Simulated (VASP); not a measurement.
```
CELL_PARAMETERS angstrom
      1.50316    -2.60355     0.01302
      1.50316     2.60355    -0.01302
      0.00000    -0.01646     3.29222
ATOMIC_POSITIONS crystal
  Al 0.00000 0.00000 0.00000
  B  0.33333 0.66667 0.50000
  B  0.66667 0.33333 0.50000
```

Method: PBE GGA, VASP's PBE PAW potentials (set 64) (plane waves; VASP). Numerical set-up: 600 eV cut-off, 12×12×8 Γ-centred mesh, first-order Methfessel-Paxton smearing of 0.10 eV, potentials Al B.

Predict the energy per atom (σ→0), band gap (on the k-mesh) with the smallest direct gap where there is one.

```json
{
 "band gap (on the k-mesh)": "none (metal, semimetal or under 0.01 eV)",
 "energy per atom (σ→0)": "-5.762 eV/atom"
}
```

Total energies compare only between runs with the same potentials, cut-off and functional.

The compound is AlB2 in the AlB2 type structure. This cell was strained or had an atom moved on purpose. The electron count is odd and the run is not spin-polarised, which forces a metal.
